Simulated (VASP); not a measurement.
**LaN in VASP 6.6.1, relaxation**

INCAR

```
IBRION = 2
ISIF = 3
SIGMA = 0.02
EDIFFG = -5E-3
GGA = CA
EDIFF = 1E-7
LASPH = .TRUE.
LCHARG = .FALSE.
NELM = 120
ISMEAR = -1
ENCUT = 600
NBANDS = 15
LWAVE = .FALSE.
LREAL = .FALSE.
NSW = 40
PREC = Accurate
```

KPOINTS

```
KPOINTS created by Atomic Simulation Environment
0
Gamma
8 8 8
0 0 0
```

POSCAR

```
La N
 1.0000000000000000
     0.0000000000000000    2.8064594199353388    2.8064594199353388
     2.8064594199353388    0.0000000000000000    2.8064594199353388
     2.8064594199353388    2.8064594199353388    0.0000000000000000
 La  N
   1   1
Cartesian
  0.0000000000000000  0.0000000000000000 -0.0000000000000000
  1.4032297099676694  1.4032297099676694  1.4032297099676694
```

The recommended LDA PAW datasets give the neutral cell 16 valence electrons.

Command

```
mpirun -np 1 vasp_std
```

OSZICAR

```
N       E                     dE             d eps       ncg     rms          rms(c)
DAV:   1     0.143060391678E+03    0.14306E+03   -0.66545E+03   886   0.170E+03
DAV:   2     0.575375001916E+00   -0.14249E+03   -0.12635E+03  1140   0.227E+02
DAV:   3    -0.202061031704E+02   -0.20781E+02   -0.19693E+02  1214   0.120E+02
DAV:   4    -0.209020108541E+02   -0.69591E+00   -0.69220E+00  1488   0.198E+01
DAV:   5    -0.209469416566E+02   -0.44931E-01   -0.44921E-01  1209   0.462E+00    0.104E+01
DAV:   6    -0.177733388387E+02    0.31736E+01   -0.33827E+01  1494   0.315E+01    0.607E+00
DAV:   7    -0.173149326499E+02    0.45841E+00   -0.33333E+00  1548   0.145E+01    0.244E+00
DAV:   8    -0.172495537671E+02    0.65379E-01   -0.26080E-01  1494   0.403E+00    0.629E-01
DAV:   9    -0.172466703145E+02    0.28835E-02   -0.27370E-02  1574   0.133E+00    0.315E-01
DAV:  10    -0.172469285400E+02   -0.25823E-03   -0.32498E-03  1498   0.465E-01    0.718E-02
...
DAV:   2    -0.173195121318E+02    0.12824E+00   -0.41003E-01  1552   0.804E+00    0.932E-01
DAV:   3    -0.172897255652E+02    0.29787E-01   -0.14161E-01  1517   0.399E+00    0.297E-01
DAV:   4    -0.172889082143E+02    0.81735E-03   -0.90749E-03  1308   0.633E-01    0.156E-01
DAV:   5    -0.172889622490E+02   -0.54035E-04   -0.92635E-04  1682   0.195E-01    0.110E-01
DAV:   6    -0.172890575258E+02   -0.95277E-04   -0.80844E-04  1662   0.280E-01    0.251E-02
DAV:   7    -0.172890528634E+02    0.46623E-05   -0.11398E-04  1490   0.825E-02    0.145E-02
DAV:   8    -0.172890539163E+02   -0.10528E-05   -0.86153E-06  1407   0.202E-02    0.106E-02
DAV:   9    -0.172890526226E+02    0.12937E-05   -0.44024E-06  1311   0.120E-02    0.335E-03
DAV:  10    -0.172890527078E+02   -0.85188E-07   -0.87003E-07  1478   0.781E-03
   3 F= -.17289053E+02 E0= -.17289053E+02  d E =-.421844E-01
```

From OUTCAR

```
k-points           NKPTS =     29   k-points in BZ     NKDIM =     29   number of bands    NBANDS=     15

   NELECT =      16.0000    total number of electrons

   dimension x,y,z NGX =    32 NGY =   32 NGZ =   32
   dimension x,y,z NGXF=    64 NGYF=   64 NGZF=   64

  energy-cutoff  :      600.00
  volume of cell :       41.69
      direct lattice vectors                 reciprocal lattice vectors
     0.000000000  2.752169018  2.752169018    -0.181674889  0.181674889  0.181674889
     2.752169018  0.000000000  2.752169018     0.181674889 -0.181674889  0.181674889
     2.752169018  2.752169018  0.000000000     0.181674889  0.181674889 -0.181674889

 k-points in reciprocal lattice and weights: KPOINTS created by Atomic Simulation Env
   0.00000000  0.00000000  0.00000000       0.002
   0.12500000  0.00000000  0.00000000       0.016
   0.25000000  0.00000000  0.00000000       0.016
   0.37500000  0.00000000  0.00000000       0.016
   0.50000000  0.00000000  0.00000000       0.008
   0.12500000  0.12500000  0.00000000       0.012
   0.25000000  0.12500000  0.00000000       0.047
   0.37500000  0.12500000  0.00000000       0.047
   ...

 E-fermi :   6.7550

 k-point     1 :       0.0000    0.0000    0.0000
  band No.  band energies     occupation
      1     -24.3056      2.00000
      2      -7.6277      2.00000
      3      -7.6277      2.00000
      4      -7.6277      2.00000
      5      -5.1256      2.00000
      6       4.1625      2.00000
      7       4.1625      2.00000
      8       4.1625      2.00000
      9       7.3625      0.00000
     10      10.1477      0.00000
     11      10.1477      0.00000
     12      10.1477      0.00000
     13      10.7919      0.00000
     14      10.7919      0.00000
     15      10.7919      0.00000

 k-point     2 :       0.1250    0.0000    0.0000
  band No.  band energies     occupation
      1     -24.2794      2.00000
      2      -8.0857      2.00000
      3      -7.6599      2.00000
      4      -7.6599      2.00000
      5      -4.7557      2.00000
      6       4.1439      2.00000
      7       4.2756      2.00000
      8       4.2756      2.00000
      9       7.8645      0.00000
     10      10.0845      0.00000
     11      10.0845      0.00000
     12      10.1015      0.00000
     13      10.7211      0.00000
     14      10.7211      0.00000
     15      10.7944      0.00000

 k-point     3 :       0.2500    0.0000    0.0000
  band No.  band energies     occupation
      1     -24.2153      2.00000
      2      -8.8818      2.00000
      3      -7.7356      2.00000
      4      -7.7356      2.00000
      5      -4.2194      2.00000
      6       4.4535      2.00000
      7       4.5240      2.00000
      8       4.5240      2.00000
      9       8.6290      0.00000
     10       9.9843      0.00000
     11       9.9843      0.00000
     12      10.0775      0.00000
     13      10.6470      0.00000
     14      10.6470      0.00000
     15      10.8004      0.00000

 ...

  Total       -0.0092146     -0.0092146     -0.0092146      0.0000000      0.0000000      0.0000000
  in kB       -0.3541062     -0.3541062     -0.3541062      0.0000000      0.0000000      0.0000000
  external PRESSURE =      -0.3541062 kB  Pullay stress =       0.0000000 kB

 POSITION                                       TOTAL-FORCE (eV/Angst)
 -----------------------------------------------------------------------------------
      0.00000      0.00000      0.00000         0.000000      0.000000      0.000000
      1.37608      1.37608      1.37608        -0.000000     -0.000000     -0.000000
 -----------------------------------------------------------------------------------
    total drift:                               -0.000000     -0.000000     -0.000000

  FREE ENERGIE OF THE ION-ELECTRON SYSTEM (eV)
  ---------------------------------------------------
  free  energy   TOTEN  =       -17.2890527078 eV

  energy  without entropy=      -17.2890527078  energy(sigma->0) =      -17.28905271
```

| ionic step | ΔE (meV/atom) | volume (Å³) | largest force (eV/Å) | pressure (GPa) | electronic steps |
| --- | --- | --- | --- | --- | --- |
| 1 | 0.0 | 44.21 | 0.000 | -5.11 | 15 |
| 2 | -8.1 | 39.85 | 0.000 | 4.69 | 11 |
| 3 | -21.1 | 41.69 | 0.000 | -0.04 | 10 |

It converged. Results: relaxed cell vector lengths 3.892, 3.892, 3.892 Å; relaxed cell volume 41.69 Å³.

On sound settings the LDA relaxation ends at 41.69 Å³.

The run took about 74 s on one core of a shared host (Intel Xeon Platinum 8488C) and held 0.19 GiB at most.
